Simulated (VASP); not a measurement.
# Tl12H4C in VASP: notebook

The runs below take Tl12H4C through single point, with PBE+D3(BJ).

Program: VASP 6.6.1. These are calculated values, not measurements. Logs are shortened: lines on timing, memory, paths and dates and some standing lists are left out, and cuts for length are marked.

## 1. The structure

The cell holds a slab with vacuum, 17 atoms: a = 6.920 Å, b = 6.920 Å, c = 17.533 Å, α = 90.00°, β = 90.00°, γ = 60.00°.

The cell was built by a generator and needn't be a form met in nature.

## 2. Single point, PBE+D3(BJ)

INCAR reads:

```
PREC = Accurate
ENCUT = 520
EDIFF = 1E-6
ISMEAR = -1
SIGMA = 0.05
LREAL = Auto
LASPH = True
NELM = 60
ALGO = Fast
ISIF = 2
LWAVE = False
LCHARG = False
GGA = PE
IVDW = 12
NBANDS = 96
```

KPOINTS reads:

```
regular mesh
0
Gamma
  2 2 1
```

POSCAR reads:

```
Tl12H4C
1.0
    6.9200000000      0.0000000000      0.0000000000
    3.4600000000      5.9928960000      0.0000000000
    0.0000000000      0.0000000000     17.5325400000
Tl C H
12 1 4
Direct
    0.0000000000      0.0000000000      0.0570368013
    0.5000000000      0.0000000000      0.0570368013
    0.0000040047      0.4999919905      0.0570368013
    0.5000040047      0.4999919905      0.0570368013
   -0.1694252903      0.3440239911      0.2386704950
    0.3675840135      0.3257857303      0.2638009096
   -0.1912301918      0.8614199212      0.2266414336
    0.3420667985      0.8630051314      0.2321283739
    0.1399545233     -0.0378281218      0.3920880831
    0.6476866290      0.0183550657      0.4185531589
    0.0942207085      0.4764140743      0.4144236945
    0.6082574275      0.5096701161      0.3914949003
   -0.1239131542     -0.2095147321      0.6086168918
    0.0487153638     -0.3030087624      0.5777485749
   -0.2205920329     -0.0282668012      0.6034493576
   -0.1943943554     -0.2879742949      0.5725068929
   -0.0717345075     -0.2933806961      0.6630128892
```

Potentials or basis: VASP PAW PBE potentials, release 64 (Tl_d, C, H).

Started as:

```console
$ cat potpaw_PBE.64/Tl_d/POTCAR potpaw_PBE.64/C/POTCAR potpaw_PBE.64/H/POTCAR > POTCAR
$ mpirun -np 1 vasp_std > vasp.out
```

OUTCAR:

```text
PREC = Accurate
   ENCUT = 520
   EDIFF = 1E-6
   ISMEAR = -1
   LREAL = Auto
   LASPH = True
   NELM = 60
   ISIF = 2
   GGA = PE
   IVDW = 12
 IVDW          = 12

 ion  position               nearest neighbor table
   1  0.000  0.000  0.057-   3 3.46   4 3.46   2 3.46   2 3.46   4 3.46   3 3.46   7 3.58   8 3.70
                             5 3.79
   2  0.500  0.000  0.057-   4 3.46   3 3.46   1 3.46   1 3.46   3 3.46   4 3.46   7 3.50   8 3.54
                             6 4.12
   3  0.000  0.500  0.057-   1 3.46   2 3.46   4 3.46   4 3.46   2 3.46   1 3.46   7 3.68   5 3.73

   4  0.500  0.500  0.057-   2 3.46   1 3.46   3 3.46   3 3.46   1 3.46   2 3.46   5 3.75   8 3.77
                             6 4.07
   5  0.831  0.344  0.239-  12 3.02   6 3.30   7 3.42   8 3.44   8 3.49   7 3.51   9 3.63   6 3.68
                             3 3.73   4 3.75   1 3.79  11 3.92
   6  0.368  0.326  0.264-  11 3.11   7 3.20   5 3.30   8 3.34  10 3.39  12 3.39   8 3.67   5 3.68
                             7 3.84   4 4.07   2 4.12
   7  0.809  0.861  0.227-   6 3.20   8 3.23   5 3.42   2 3.50   5 3.51  10 3.54   1 3.58   3 3.68
                             8 3.70   6 3.84   9 3.97  11 4.07
   8  0.342  0.863  0.232-   9 3.05   7 3.23   6 3.34   5 3.44   5 3.49   2 3.54  12 3.56   6 3.67
                             7 3.70   1 3.70   4 3.77
   9  0.140  0.962  0.392-   8 3.05  12 3.19  10 3.26  11 3.43  11 3.55   5 3.63  12 3.74  10 3.75
                             7 3.97
  10  0.648  0.018  0.419-   9 3.26  12 3.31   6 3.39  11 3.47   7 3.54  11 3.55  12 3.69   9 3.75

  11  0.094  0.476  0.414-   6 3.11  12 3.28   9 3.43  10 3.47  10 3.55   9 3.55  12 3.70   5 3.92
                             7 4.07
  12  0.608  0.510  0.391-   5 3.02   9 3.19  11 3.28  10 3.31   6 3.39   8 3.56  10 3.69  11 3.70
                             9 3.74
  13  0.876  0.790  0.609-  17 1.08  15 1.09  16 1.09  14 1.17
  14  0.049  0.697  0.578-  13 1.17
  15  0.779  0.972  0.603-  13 1.09
  16  0.806  0.712  0.573-  13 1.09
  17  0.928  0.707  0.663-  13 1.08

  LATTYP: Found a hexagonal cell.
 ALAT       =     6.9200001782
 C/A-ratio  =     2.5336039810

  Lattice vectors:

 A1 = (  -3.4600000000,  -5.9928960000,   0.0000000000)
 A2 = (   6.9200000000,   0.0000000000,   0.0000000000)
 A3 = (   0.0000000000,   0.0000000000,  17.5325400000)

Analysis of symmetry for initial positions (statically):
=====================================================================
 Subroutine PRICEL returns:
 Original cell was already a primitive cell.

 Routine SETGRP: Setting up the symmetry group for a
 hexagonal supercell.

 Subroutine GETGRP returns: Found  1 space group operations
 (whereof  1 operations were pure point group operations)
 out of a pool of 24 trial point group operations.

The static configuration has the point symmetry C_1 .

Analysis of symmetry for dynamics (positions and initial velocities):
=====================================================================
 Subroutine PRICEL returns:
 Original cell was already a primitive cell.

 Routine SETGRP: Setting up the symmetry group for a
 hexagonal supercell.

 Subroutine GETGRP returns: Found  1 space group operations
 (whereof  1 operations were pure point group operations)
 out of a pool of 24 trial point group operations.

The dynamic configuration has the point symmetry C_1 .

 Subroutine INISYM returns: Found  1 space group operations
 (whereof  1 operations are pure point group operations),
 and found     1 'primitive' translations

----------------------------------------------------------------------------------------

                                     Primitive cell

  volume of cell :     727.0892

  direct lattice vectors                    reciprocal lattice vectors
     6.920000000  0.000000000  0.000000000     0.144508671 -0.083432117  0.000000000
     3.460000000  5.992896000  0.000000000     0.000000000  0.166864234  0.000000000
     0.000000000  0.000000000 17.532540000     0.000000000  0.000000000  0.057036801

  length of vectors
     6.920000000  6.920000178 17.532540000     0.166864238  0.166864234  0.057036801

  position of ions in fractional coordinates (direct lattice)
     0.000000000  0.000000000  0.057036801
     0.500000000  0.000000000  0.057036801
     0.000004005  0.499991990  0.057036801
     0.500004005  0.499991990  0.057036801
     0.830574710  0.344023991  0.238670495
     0.367584014  0.325785730  0.263800910
[... 9 lines left out ...]
     0.805605645  0.712025705  0.572506893
     0.928265493  0.706619304  0.663012889

  ion indices of the primitive-cell ions
   primitive index   ion index
                 1           1
                 2           2
                 3           3
                 4           4
                 5           5
                 6           6
[... 9 lines left out ...]
                16          16
                17          17

[... 62 lines left out ...]
   NUPDOWN=      -1.0000    fix difference up-down
   EMIN   =  10.00;   EMAX   =-10.00  energy-range for DOS
   EFERMI =   0.00;   METHOD = LEGACY
   ISMEAR =    -1;   SIGMA  =   0.05  broadening in eV -4-tet -1-fermi 0-gaus
   EFERMI_NEDOS =   21; number of points for ismear=-14 and -15
   IALGO  =     68    algorithm
   IMIX   =      4    mixing-type and parameters
     AMIX     =   0.40;   BMIX     =  1.00
     AMIX_MAG =   1.60;   BMIX_MAG =  1.00
  volume/ion in A,a.u.               =      42.77       288.63
  Fermi-wavevector in a.u.,A,eV,Ry     =   0.996537  1.883182 13.511763  0.993087
  Thomas-Fermi vector in A             =   2.128632
   LORBIT       =      0    0 simple, 1 ext, 2 COOP (PROOUT), +10 PAW based schemes
   GGA     = PE    functional components
   LHFCALC =     F    Hartree Fock is set to
   AEXX    =    0.0000 exact exchange contribution
   IVDW    =    12    specifies the selected vdW correction
   LEPSILON=     F    determine dielectric tensor
   LRPA    =     F    only Hartree local field effects (RPA)
 non-spin polarized calculation
 RMM-DIIS sequential band-by-band and
  energy-cutoff  :      520.00
  volume of cell :      727.09
 maximum number of plane-waves:     19598
 NGX is ok and might be reduce to    54
   NGX = 25   NGY = 25   NGZ = 65

 number of electron     163.9999987 magnetization

 Free energy of the ion-electron system (eV)
  ---------------------------------------------------
  ext. energy  EPLUGINS =         0.00000000
  ---------------------------------------------------
  free energy    TOTEN  =       -48.57636364 eV

  energy without entropy =      -48.48271743  energy(sigma->0) =      -48.52954054

 E-fermi :   1.4681     XC(G=0):  -6.2382

 val. band max:        1.4497781519   @ k =   0.5000   0.5000   0.0000
 cond. band min:       1.4986557140   @ k =   0.5000  -0.0000   0.0000
 fundamental gap:      0.0488775622
 Fermi energy:         1.4680636652

 k-point     1 :       0.0000    0.0000    0.0000
  band No.  band energies     occupation
      1     -12.1091      2.00000
      2     -10.5624      2.00000
      3     -10.5348      2.00000
      4     -10.5253      2.00000
      5     -10.4296      2.00000
      6     -10.4105      2.00000
[... 86 lines left out ...]
     93       4.4067      0.00000
     94       4.7544      0.00000

 k-point     2 :       0.5000   -0.0000    0.0000
  band No.  band energies     occupation
      1     -12.1083      2.00000
      2     -10.4701      2.00000
      3     -10.3955      2.00000
      4     -10.3795      2.00000
      5     -10.3503      2.00000
      6     -10.3306      2.00000
[... 86 lines left out ...]
     93       4.0548      0.00000
     94       4.2517      0.00000

 k-point     3 :       0.5000    0.5000    0.0000
  band No.  band energies     occupation
      1     -12.1085      2.00000
      2     -10.4597      2.00000
      3     -10.4152      2.00000
      4     -10.3744      2.00000
      5     -10.3496      2.00000
      6     -10.3271      2.00000
[... 86 lines left out ...]
     93       3.9588      0.00000
     94       4.0223      0.00000

 k-point     4 :       0.0000    0.5000    0.0000
  band No.  band energies     occupation
      1     -12.1083      2.00000
      2     -10.4804      2.00000
      3     -10.3927      2.00000
      4     -10.3623      2.00000
      5     -10.3421      2.00000
      6     -10.3286      2.00000
[... 86 lines left out ...]
     93       3.9605      0.00000
     94       4.1500      0.00000
 [bands above 94 left out]

------------------------ aborting loop because EDIFF is reached ----------------------------------------

 Edisp (eV)   -2.85511

 E8    (eV) :    -1.4952

  FORCE on cell =-STRESS in cart. coord.  units (eV):
  Direction    XX          YY          ZZ          XY          YZ          ZX
  --------------------------------------------------------------------------------------
  -------------------------------------------------------------------------------------
  Total      -4.56591    -5.86498     1.63703     1.15600    -0.14019     0.39429
  in kB     -10.06122   -12.92378     3.60728     2.54731    -0.30892     0.86884
  external pressure =       -6.46 kB  Pullay stress =        0.00 kB

 VOLUME and BASIS-vectors are now :
 -----------------------------------------------------------------------------
  energy-cutoff  :      520.00
  volume of cell :      727.09
      direct lattice vectors                 reciprocal lattice vectors
     6.920000000  0.000000000  0.000000000     0.144508671 -0.083432117  0.000000000
     3.460000000  5.992896000  0.000000000     0.000000000  0.166864234  0.000000000
     0.000000000  0.000000000 17.532540000     0.000000000  0.000000000  0.057036801

 POSITION                                       TOTAL-FORCE (eV/Angst)
 -----------------------------------------------------------------------------------
      0.00000      0.00000      1.00000         0.038450     -0.057536      0.121255
      3.46000      0.00000      1.00000        -0.018527     -0.000391      0.127949
      1.73000      2.99640      1.00000        -0.098021      0.030310      0.120165
      5.19000      2.99640      1.00000        -0.016049     -0.044870      0.201704
      6.93790      2.06170      4.18450         0.330617     -0.024780     -0.625475
      3.67090      1.95240      4.62510        -0.401284      0.395028     -0.779844
[... 9 lines left out ...]
      8.03840      4.26710     10.03750        -0.851799      0.217302      0.409958
      8.86850      4.23470     11.62430        -0.525693      0.453136      0.805297
 -----------------------------------------------------------------------------------
    total drift:                               -0.004479      0.008632      0.004191

  FREE ENERGIE OF THE ION-ELECTRON SYSTEM (eV)
  ---------------------------------------------------
  free  energy   TOTEN  =       -51.4314694914 eV

  energy  without entropy=      -51.3378232830  energy(sigma->0) =      -51.38464639
```

It took 7.4 min on 1 thread of Intel Xeon Platinum 8488C (Sapphire Rapids), shared host; peak memory 0.86 GiB.

Results:

| Item | Value |
| --- | --- |
| Free energy | -51.4315 eV |
| Largest force | 3.378 eV/Å |
| Band gap on the k mesh | none (metal or under the smearing width) |
| Dispersion energy per atom | -0.168 eV |

Forces in eV/Å, atoms in the order of the input:
```
Tl   0.038 -0.058  0.121
Tl  -0.019  0.000  0.128
Tl  -0.098  0.030  0.120
Tl  -0.016 -0.045  0.202
Tl   0.331 -0.025 -0.625
Tl  -0.401  0.395 -0.780
Tl   0.324 -0.269  0.019
Tl  -0.197 -0.079 -0.513
Tl   0.014  0.125  0.459
Tl  -0.235 -0.271 -0.040
Tl   0.072  0.032  0.159
Tl   0.180  0.159  0.653
C    1.479 -2.288 -1.997
H   -0.487  1.712  0.595
H    0.391 -0.089  0.285
H   -0.852  0.217  0.410
H   -0.526  0.453  0.805
```

Levels at points of the mesh, in eV from the Fermi level:
```tsv
k point	band 79	band 80	band 81	band 82	band 83	band 84
(0.00, 0.00, 0.00)	-1.80	-1.73	-1.62	-1.54	-1.16	-1.02
(0.50, 0.00, 0.00)	-0.31	-0.10	0.03	0.09	0.27	0.56
(0.50, 0.50, 0.00)	-0.32	-0.22	-0.02	0.06	0.47	0.80
(0.00, 0.50, 0.00)	-0.32	-0.22	-0.05	0.12	0.34	0.70
```

Caveat: the k mesh is coarse (spacing up to 0.52 Å⁻¹), so the values aren't converged.

## 3. Single point, PBE+D3(BJ)

INCAR reads:

```
SYSTEM = Tl12H4C
PREC = Accurate
ENCUT = 520
EDIFF = 1E-7
ISMEAR = -1
SIGMA = 0.05
LREAL = Auto
LASPH = .True.
NELM = 100
ALGO = Fast
ISIF = 2
LWAVE = .False.
LCHARG = .False.
GGA = PE
IVDW = 12
NBANDS = 96
```

KPOINTS reads:

```
regular mesh
0
Gamma
  2 2 1
  0 0 0
```

POSCAR reads:

```
Tl12H4C
1.0
    6.9200000000      0.0000000000      0.0000000000
    3.4600000000      5.9928960000      0.0000000000
    0.0000000000      0.0000000000     17.5325400000
Tl C H
12 1 4
Direct
    0.0000000000      0.0000000000      0.0570368013
    0.5000000000      0.0000000000      0.0570368013
    0.0000040047      0.4999919905      0.0570368013
    0.5000040047      0.4999919905      0.0570368013
   -0.1655971604      0.3611943207      0.2336341454
    0.3828828071      0.3279049061      0.2637495765
   -0.2002097319      0.8629050129      0.2254493644
    0.3112322624      0.8727666891      0.2339421442
    0.1401136118     -0.0426838710      0.3936052620
    0.6696281381      0.0060905445      0.4247758739
    0.1042756372      0.4556394771      0.4147659153
    0.5981015893      0.5267737001      0.3926014143
   -0.1018080028     -0.2915285031      0.5872452023
    0.0089781409     -0.4649505014      0.5859960964
    0.0012156539     -0.2241654118      0.6076928956
   -0.2085081659     -0.2120010092      0.5356211935
   -0.2795224752     -0.2150879975      0.6232810534
```

Potentials or basis: VASP PAW PBE potentials, release 64 (Tl_d, C, H).

Started as:

```console
$ cat potpaw_PBE.64/Tl_d/POTCAR potpaw_PBE.64/C/POTCAR potpaw_PBE.64/H/POTCAR > POTCAR
$ mpirun -np 1 vasp_std > vasp.out
```

Run time: 7.9 min. Hardware: 1 thread of Intel Xeon Platinum 8488C (Sapphire Rapids), shared host; peak memory 0.87 GiB.

The run converged. Its results:

```
Free energy                : -50.9042 eV
Largest force              : 4.646 eV/Å
Band gap on the k mesh     : none (metal or under the smearing width)
Dispersion energy per atom : -0.169 eV
```

Forces on the atoms (eV/Å):
```
Tl  -0.010 -0.043  0.107
Tl  -0.070  0.006  0.123
Tl  -0.059  0.043  0.055
Tl   0.017 -0.085  0.195
Tl   0.174  0.028 -0.285
Tl  -0.457  0.282 -0.666
Tl   0.324 -0.262  0.088
Tl   0.089 -0.095 -0.682
Tl  -0.096  0.284  0.577
Tl  -0.375  0.168 -0.510
Tl   0.127 -0.013 -0.050
Tl   0.341 -0.120  0.408
C   -3.074  3.225  1.315
H   -0.713 -1.589 -0.132
H   -0.054  0.784 -0.169
H    1.342 -0.818 -0.003
H    2.493 -1.797 -0.370
```

Levels at points of the mesh, in eV from the Fermi level:
```csv
k point,band 79,band 80,band 81,band 82,band 83,band 84
"(0.00, 0.00, 0.00)",-1.79,-1.68,-1.62,-1.55,-1.14,-0.96
"(0.50, 0.00, 0.00)",-0.34,-0.09,0.01,0.05,0.31,0.67
"(0.50, 0.50, 0.00)",-0.29,-0.16,-0.01,0.07,0.48,0.79
"(0.00, 0.50, 0.00)",-0.32,-0.17,-0.02,0.11,0.28,0.82
```

Caveat: the k mesh is coarse (spacing up to 0.52 Å⁻¹), so the values aren't converged.

## 4. Single point, PBE+D3(BJ)

INCAR reads:

```
PREC     = Accurate       # precision mode
ENCUT    = 520            # plane-wave cutoff, eV
EDIFF    = 1E-6           # SCF threshold, eV
ISMEAR   = -1             # smearing method
SIGMA    = 0.05           # smearing width, eV
LREAL    = Auto         
LASPH    = T              # aspherical terms in the spheres
NELM     = 80             # most SCF steps
ALGO     = Fast           # electronic algorithm
ISIF     = 2              # what is computed and relaxed
LWAVE    = F              # write WAVECAR
LCHARG   = T              # write CHGCAR
GGA      = PE             # functional
IVDW     = 12             # dispersion correction
LELF     = T              # ELF
LVHAR    = T            
NBANDS   = 96             # bands
```

KPOINTS reads:

```
Automatic mesh
0
Gamma
  2 2 1
```

POSCAR reads:

```
Tl12H4C
1.0
    6.9200000000      0.0000000000      0.0000000000
    3.4600000000      5.9928960000      0.0000000000
    0.0000000000      0.0000000000     17.5325400000
Tl C H
12 1 4
Direct
    0.0000000000      0.0000000000      0.0570368013
    0.5000000000      0.0000000000      0.0570368013
    0.0000040047      0.4999919905      0.0570368013
    0.5000040047      0.4999919905      0.0570368013
   -0.1423452109      0.3478118092      0.2314268212
    0.3857645198      0.3267368564      0.2578690823
   -0.2035649870      0.8730837311      0.2278106880
    0.2989854047      0.8660754333      0.2348319183
    0.1361103174     -0.0611223689      0.3950825151
    0.6745139871     -0.0038545638      0.4371699708
    0.1082343205      0.4429244225      0.4162602795
    0.5969322872      0.5370024776      0.3935824473
   -0.1327571834     -0.3685029742      0.6259047463
   -0.1542526026     -0.4983734074      0.5913575557
   -0.1319498179     -0.3649153932      0.6868656795
    0.0407827975     -0.3672014332      0.6188492939
   -0.2202690792     -0.1785947896      0.6071909718
```

Started as:

```console
$ cat potpaw_PBE.64/Tl_d/POTCAR potpaw_PBE.64/C/POTCAR potpaw_PBE.64/H/POTCAR > POTCAR
$ mpirun -np 1 vasp_std > vasp.out
```

Run time: 7.5 min. Hardware: 1 thread of Intel Xeon Platinum 8488C (Sapphire Rapids), shared host; peak memory 0.88 GiB.

Results (log left out):

| Property | Result |
| --- | --- |
| Free energy | -50.8930 eV |
| Largest force | 4.564 eV/Å |
| Band gap on the k mesh | none (metal or under the smearing width) |
| Dispersion energy per atom | -0.166 eV |

Forces in eV/Å, atoms in the order of the input:
```
Tl  -0.062 -0.002  0.164
Tl  -0.129 -0.014  0.117
Tl   0.015  0.050  0.043
Tl   0.052 -0.072  0.180
Tl   0.053  0.318 -0.035
Tl  -0.442  0.350 -0.383
Tl   0.267 -0.515  0.099
Tl   0.282 -0.244 -0.722
Tl  -0.138  0.458  0.545
Tl  -0.441  0.134 -0.158
Tl   0.205 -0.083 -0.019
Tl   0.342 -0.372  0.163
C    3.576  2.173 -1.822
H    1.022  1.427  0.996
H   -1.008 -0.406  0.941
H   -2.145 -1.275 -0.338
H   -1.449 -1.925  0.231
```

Levels at points of the mesh, in eV from the Fermi level:
```
           k point  band 78  band 79  band 80  band 81  band 82  band 83  band 84  band 85
(0.00, 0.00, 0.00)    -1.94    -1.82    -1.70    -1.61    -1.54    -1.15    -0.92    -0.63
(0.50, 0.00, 0.00)    -0.74    -0.38    -0.07    -0.04     0.04     0.38     0.83     0.97
(0.50, 0.50, 0.00)    -0.85    -0.28    -0.13    -0.02     0.05     0.44     0.72     1.02
(0.00, 0.50, 0.00)    -0.65    -0.35    -0.12     0.01     0.10     0.22     0.81     1.08
```

Caveat: the k mesh is coarse (spacing up to 0.52 Å⁻¹), so the values aren't converged. The run has no spin-orbit coupling, so splittings on Tl are missing.
